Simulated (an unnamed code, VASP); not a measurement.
# TaO2: VASP beside the unnamed code

Wanted: the spread between two codes on one cell, functional and k mesh. Of the first pair: The structure shown is the start of the unnamed-code relaxation below; VASP solves that cell, so the two are compared at the walk's first step.

Program: the unnamed code. Level of theory: plane waves, with VASP 6.6.1 beside it; PBE. Results are calculated unless marked as measured.

**1. Starting point**

The cell holds 3 atoms: 1 Ta and 2 O. Cell: a = 2.968 Å, b = 2.968 Å, c = 28.793 Å, α = 90.0°, β = 90.0°, γ = 120.0°. Vacuum lies along c. The height across the vacuum is the one that the program set for its solve, not the one typed.

**2. The unnamed code: relaxation, PBE**

The unnamed code runs on its default PAW (the set named soft_2) files.

The two programs are compared at the cell with which this relaxation starts, whose forces are those of its first step.

Input file input.yaml:

```yaml
crystal:
  lattice:
    - [2.968, 0.0, 0.0]
    - [-1.484, 2.5703633984, 0.0]
    - [0.0, 0.0, 18.4964444049]
  atoms:
    - { symbol: Ta, position: [0.0, 0.0, 0.5] }
    - { symbol: O, position: [0.3333333333, 0.6666666667, 0.5674844405] }
    - { symbol: O, position: [0.6666666667, 0.3333333333, 0.4325155595] }
  periodic: [true, true, false]
kpoints:
  mp_grid: { grid: [9, 9, 1] }
hamiltonian:
  xc: pbe
scf:
  occupations: { method: fermi_dirac, width: 0.02 }
relax:
  f_tol: 0.01
  max_steps: 80
  cell: {}
```

Launch:

```sh
$ dft run input.yaml --threads 8 --pin off --max-ram 14745MiB --backend cpu --events-out ev --progress --plain --runs-dir out
```

Numbers of over 12 decimals in the logs are rounded to 6 here.

What it wrote:

```text
Warning: crystal.periodic: the lattice vector that does not repeat stood 0.000° off the slab's normal, 18.496 Å along it as the deck builds it. The run solves the slab on a vector along the normal, 28.793 Å long, with every atom where it was (on the deck's vector they left 16.00 Å outside them, and the widest stretch free of ions among them is 1.25 Å). A fractional position that the run reports is one of the run's ce [...]
crystal.periodic: the lattice vector that does not repeat stood 0.000° off the slab's normal, 18.496 Å along it as the deck builds it. The run solves the slab on a vector along the normal, 28.793 Å long, with every atom where it was (on the deck's vector they left 16.00 Å outside them, and the widest stretch free of ions among them is 1.25 Å). A fractional position that the run reports is one of the run's cell, which [...]
Engine: dft, aarch64-unknown-linux-gnu
Pseudopotentials: kind: paw
Pseudopotential: Ta, paw, valence charge 13, recommended cutoff 420 eV (normal), Ta.paw
Pseudopotential: O, paw, valence charge 6, recommended cutoff 420 eV (normal), O.paw
Functional definition: PBE
  parameter kappa = 0.804
  parameter beta = 0.066725
  exchange = pbe_x(kappa = kappa, mu = beta*pi^2/3)
  correlation = pbe_c(beta = beta)
Crystal: 3 atoms, lattice volume = 219.656 Å³
Basis set: ecut = 420 eV, 4201 PW (Γ), exchange–correlation on 40×40×400 points (8 copies of the dense FFT grid, shifted against one another)
Bands: 17, of which v1, the nominal top of the filled ones, is band 13 counted from 1 (12 counted from 0)
Symmetry: 12 space group operations
Space group: P-3m1 (ITA 164), of the structure as read, at distance tolerance 6.0e-5 Å
k-points: 12 of 81
Non-local potential: Ta, projectors of the file, l = 0: 3, l = 1: 2, l = 2: 2, l = 3: 1
Non-local potential: O, projectors of the file, l = 0: 2, l = 1: 2, l = 2: 1
PAW form: soft (Blöchl's): semilocal exchange-correlation on the pseudo side does not see the compensation charge
PAW one-centre angular grid: Ta, 590 points (default); XC on 64 Gauss nodes
PAW one-centre angular grid: O, 110 points (default); XC on 64 Gauss nodes
Initial density: superposition of atomic densities (neutral atoms: chi_scale 0, normalization atom), corrected by the library's trained network
Initial wavefunctions: pseudopotential atomic-orbital guess
Functional: x = pbe(κ = 0.804, μ = 0.219515), c = pbe(β = 0.066725)
SCF iter   1: F=—  HF=-11068.875007 eV  |F-HF|=—  |Δ(HF+E_count)|=         —  Δρ=4.09e-3  dr2=4.42e-2  ethr=1.77e-3  ⟨swp⟩=14.2  Hψ=1885  notcnv=0
preconditioner: auto → LDOS  [insulator: Δε(μ)=0.145 eV  Ē_g=11.640 eV  σ=0.020 eV  W_gap=0.62  n_scr=16 (ndim 8)  ℏωp=10.3 eV  f_vac=0.809  D(μ)=3.48/eV (n_scr^D=14)  ε∞_Penn≈1.8  β→1.0]
SCF iter   2: F=—  HF=-11068.872455 eV  |F-HF|=—  |Δ(HF+E_count)|=   2.55e-3  Δρ=1.93e-3  dr2=1.25e-2  ethr=1.77e-4  ⟨swp⟩=3.7  Hψ=555  notcnv=0  defer=3
[...]
SCF iter   5: F=-11069.079334 eV  HF=-11069.079333 eV  |F-HF|=2.88e-7  |Δ(HF+E_count)|=   1.81e-7  Δρ=9.33e-6  dr2=2.37e-7  ethr=1.20e-9  ⟨swp⟩=7.4  Hψ=993  notcnv=0
SCF 5 converged in 5 iterations: F = -11069.079334 eV  dr2 = 2.37e-7
relax step   5: F+E_penalty+E_count = -11069.07933362 eV  Δ(F+E_penalty+E_count) = -4.724e-4 eV  max|allowed force component| = 2.554e-3 eV/Å  Δτ_max = 0.0036 Å  P = -0.001 N/m  Ω = 229.789 Å³  energy of the carried Pulay correction = -7.300e-3 eV  fix = [c, alpha, beta]  reactions: c -0.000 N/m  (5 SCF iters, dr2 threshold 3.00e-7 eV, accepted)
[...]
relax step   6: F+E_penalty+E_count = -11069.08893682 eV  Δ(F+E_penalty+E_count) = -9.603e-3 eV  max|allowed force component| = 1.234e-3 eV/Å  Δτ_max = 0.0000 Å  P = +0.236 N/m  Ω = 229.789 Å³  fix = [c, alpha, beta]  reactions: c +0.000 N/m  stress off target by 2.36e-1 N/m on what of the cell is left free  SCF on the basis re-selected at this cell (its energy is not comparable with the rows above)  (8 SCF iters)
[...]
relax step   7: F+E_penalty+E_count = -11069.08865493 eV  Δ(F+E_penalty+E_count) = +2.819e-4 eV  max|allowed force component| = 2.814e-3 eV/Å  Δτ_max = 0.0025 Å  P = -0.006 N/m  Ω = 230.412 Å³  energy of the carried Pulay correction = -4.316e-4 eV  fix = [c, alpha, beta]  reactions: c -0.000 N/m  (5 SCF iters, dr2 threshold 8.89e-8 eV, accepted)
[...]
relax step   8: F+E_penalty+E_count = -11069.08920714 eV  Δ(F+E_penalty+E_count) = -5.522e-4 eV  max|allowed force component| = 2.981e-3 eV/Å  Δτ_max = 0.0000 Å  P = +0.007 N/m  Ω = 230.412 Å³  fix = [c, alpha, beta]  reactions: c +0.000 N/m  stress off target by 7.39e-3 N/m on what of the cell is left free  SCF on the basis re-selected at this cell (its energy is not comparable with the rows above)  (6 SCF iters)
basis re-selected at this cell: Δ(F+E_penalty+E_count) = -5.522e-4 eV, ΔP = +0.013 N/m vs the last step (what re-selecting the basis moved, of the pressure what is left beyond the Pulay correction that the steps carried, after the strain that the cell walked since its last selection, with what the two solves' SCF thresholds leave and, on support functions, any second-order correction that the steps lacked; it is no m [...]
SCF converged after 6 iterations
Free energy (F): -11069.089207 eV
Harris-Foulkes:  -11069.089207 eV  (|F-HF|=3.09e-10)
Internal energy: -11069.084536 eV  (E = F + TS)
E sigma→0 (E₀):  -11069.086872 eV
Entropy (-TS):   -0.004671 eV (-1.557 meV/atom)
Fermi energy:    -5.078834 eV
--- Per-component energies (eV) ---
  E_band       = -639.052227
  E_kinetic    = 714.735395
  E_local      = -44733.903832  (includes V_loc(G=0)·N_el)
  E_nonlocal   = 109.720368
  E_hartree    = 21922.828545
  E_xc         = -365.375781
  E_vxc        = -391.422620  (∫ρ·V_xc dr)
  E_paw        = -8712.348534  (= ΣΔE_a)
  E_vpaw       = -183.843669  (= ΣTr[D̂ρ^β])
  E_aug_tail   = 0.005103  (compensation charges beyond the density's cutoff)
  E_ewald      = 19995.254200
  E_smearing   = -0.004671  (= −TS)
  E_closure    = -0.000000  (closes the sum)
  Σ components = -11069.089207   (vs F -11069.089207, Δ=0.00e0)
--- Forces (eV/Å), atoms counted from 1 ---
  atom   1  Ta    -0.00000000     0.00000000     0.00000000
  atom   2  O      0.00000000    -0.00000000     0.00298090
  atom   3  O      0.00000000     0.00000000    -0.00298090
  max |Σ_I F_I| component: 8.67e-19 eV/Å
--- 2D stress c σ (N/m, compression-positive) ---
        0.007387       0.000000       0.000000
        0.000000       0.007387       0.000000
        0.000000       0.000000       0.000000
  P = ½ c Tr σ = 0.0074 N/m
--- Relaxed structure (6 steps of the walk, 6 accepted, 2 SCFs on fresh bases) ---
  F+E_penalty+E_count = -11069.08920714 eV   max|allowed force component| = 2.981e-3 eV/Å   (the final SCF, on the basis selected at the relaxed cell)
  cell:  # Å, volume = 230.4116 Å³
    - [3.039795, 0.0, 0]
    - [-1.519897, 2.632539, 0]
    - [0, 0, 28.792889]
  atoms:
    - { symbol: Ta, position: [0, 0, 0.321198] }
    - { symbol: O, position: [0.333333, 0.666667, 0.360224] }
    - { symbol: O, position: [0.666667, 0.333333, 0.282173] }
```

Run time: 4.1 s. Hardware: 8 threads of Arm Neoverse V2, shared host; peak memory 0.57 GiB.

**3. VASP: single point, PBE, start cell, pair 1**

The same cell, functional, mesh and smearing now go to VASP, with its own data sets.

Lines of VASP's logs that name or quote its potential files are left out.

Input file INCAR:

```
SYSTEM = TaO2
PREC = Accurate
ENCUT = 520
EDIFF = 1E-06
NELM = 120
ISMEAR = -1
SIGMA = 0.02
LREAL = .FALSE.
ALGO = Normal
GGA = PE
NBANDS = 17
LASPH = .TRUE.
LORBIT = 11
LWAVE = .FALSE.
LCHARG = .FALSE.
ISIF = 2
LDIPOL = .TRUE.
IDIPOL = 3
DIPOL = 0.5 0.5 0.321
LVHAR = .TRUE.
GGA_COMPAT = .FALSE.
NELMDL = -8
```

Input file POSCAR:

```
TaO2
1.0
    2.9680000000      0.0000000000      0.0000000000
   -1.4840000000      2.5703630000      0.0000000000
    0.0000000000      0.0000000000     28.7928890000
Ta O
1 2
Direct
    0.0000000000      0.0000000000      0.3211981264
    0.3333334630      0.6666669260      0.3645498720
    0.6666667315      0.3333334630      0.2778463808
```

Input file KPOINTS:

```
Automatic mesh
0
Gamma
9 9 1
0 0 0
```

Potentials, in the order of the species: Ta_pv and O (PBE family, release 64).

Launch:

```sh
$ mpirun -np 1 vasp_std
```

What it wrote:

```text
[banner, memory and clock lines left out]
running    1 mpi-ranks, on    1 nodes
 distrk:  each k-point on    1 cores,    1 groups
 distr:  one band on    1 cores,    1 groups

 POSCAR found type information on POSCAR TaO
 POSCAR found :  2 types and       3 ions
 LDA part: xc-table for (Slater+PW92), standard interpolation
 POSCAR, INCAR and KPOINTS ok, starting setup
 FFT: planning ... GRIDC
 FFT: planning ... GRID_SOFT
 FFT: planning ... GRID
 WAVECAR not read
 entering main loop
       N       E                     dE             d eps       ncg     rms          rms(c)
DAV:   1     0.171071164518E+03    0.17107E+03   -0.10959E+04   504   0.101E+03
DAV:   2    -0.108840792748E+02   -0.18196E+03   -0.17401E+03   552   0.242E+02
DAV:   3    -0.327029550530E+02   -0.21819E+02   -0.21667E+02   552   0.886E+01
DAV:   4    -0.331820482159E+02   -0.47909E+00   -0.47044E+00   556   0.129E+01
DAV:   5    -0.331871969303E+02   -0.51487E-02   -0.51442E-02   564   0.132E+00
DAV:   6    -0.331873279801E+02   -0.13105E-03   -0.13073E-03   575   0.181E-01
DAV:   7    -0.331873328503E+02   -0.48702E-05   -0.48661E-05   575   0.314E-02
DAV:   8    -0.331873330400E+02   -0.18974E-06   -0.18960E-06   526   0.570E-03    0.248E+01
DAV:   9    -0.289037540686E+02    0.42836E+01   -0.30919E+01   488   0.408E+01    0.107E+01
DAV:  10    -0.285685349962E+02    0.33522E+00   -0.47114E+00   459   0.150E+01    0.761E+00
DAV:  11    -0.284507029707E+02    0.11783E+00   -0.77642E-01   563   0.751E+00    0.172E+00
DAV:  12    -0.284403714690E+02    0.10332E-01   -0.47681E-02   547   0.194E+00    0.183E-01
DAV:  13    -0.284400406346E+02    0.33083E-03   -0.40746E-03   576   0.560E-01    0.982E-02
DAV:  14    -0.284400131567E+02    0.27478E-04   -0.26961E-04   516   0.163E-01    0.180E-02
DAV:  15    -0.284400259478E+02   -0.12791E-04   -0.38352E-05   529   0.452E-02    0.879E-03
DAV:  16    -0.284400440177E+02   -0.18070E-04   -0.41624E-06   526   0.147E-02    0.469E-03
DAV:  17    -0.284401259304E+02   -0.81913E-04   -0.24929E-05   494   0.223E-02    0.225E-03
DAV:  18    -0.284401690130E+02   -0.43083E-04   -0.43715E-06   557   0.808E-03    0.198E-03
DAV:  19    -0.284401895952E+02   -0.20582E-04   -0.44374E-07   471   0.321E-03    0.813E-04
DAV:  20    -0.284402089329E+02   -0.19338E-04   -0.70885E-07   396   0.266E-03    0.709E-04
DAV:  21    -0.284402157137E+02   -0.67809E-05   -0.29797E-07   430   0.170E-03    0.218E-04
DAV:  22    -0.284402186543E+02   -0.29406E-05   -0.90105E-08   446   0.106E-03    0.201E-04
DAV:  23    -0.284402197256E+02   -0.10712E-05   -0.18791E-08   408   0.604E-04    0.595E-05
DAV:  24    -0.284402204105E+02   -0.68492E-06   -0.15834E-08   406   0.406E-04
   1 F= -.28440220E+02 E0= -.28438238E+02  d E =-.396531E-02
```

(Continued in part 2 of 2.)

[Lines on the potential files, build, host, timing and source positions are cut from VASP's logs without a mark.]

[Logs are printed without paths, hosts, clocks, repeated set-up lines and the standing remarks that a program may print on its own settings, such as how far it seeks lower states.]

[Hosts, paths, dates, database ids (printed as entryN), source tags and the programs' standing remarks are cut or masked in the printed files.]

[VASP runs that did not converge can be left out without a line of their own.]
